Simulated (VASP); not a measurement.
Energy against volume of K2S (antifluorite). Calculation: PBE GGA with D3 dispersion (zero damping), VASP's PBE PAW potentials (set 64) (plane waves; VASP). Numerical set-up: 520 eV cut-off, 5×5×5 Γ-centred mesh, Gaussian smearing of 0.050 eV, potentials K_sv S.

```tsv
V (Å³/atom)	E (eV/atom)
32.709	-3.31593
33.721	-3.31742
34.733	-3.31548
35.744	-3.31069
```

Question: Fit these four points and predict the energy of the run at 31.698 Å³/atom.

Answer: A cubic in V^(−2/3), the third-order Birch-Murnaghan form, passes through the four points with V0 = 33.62 Å³/atom and B0 = 18 GPa, and gives -3.3103 eV/atom there. The run gave -3.3104 eV/atom, -0.1 meV/atom from the fit; all five points give B0 = 18 GPa.

The compound is K2S in the antifluorite structure. It was relaxed first.
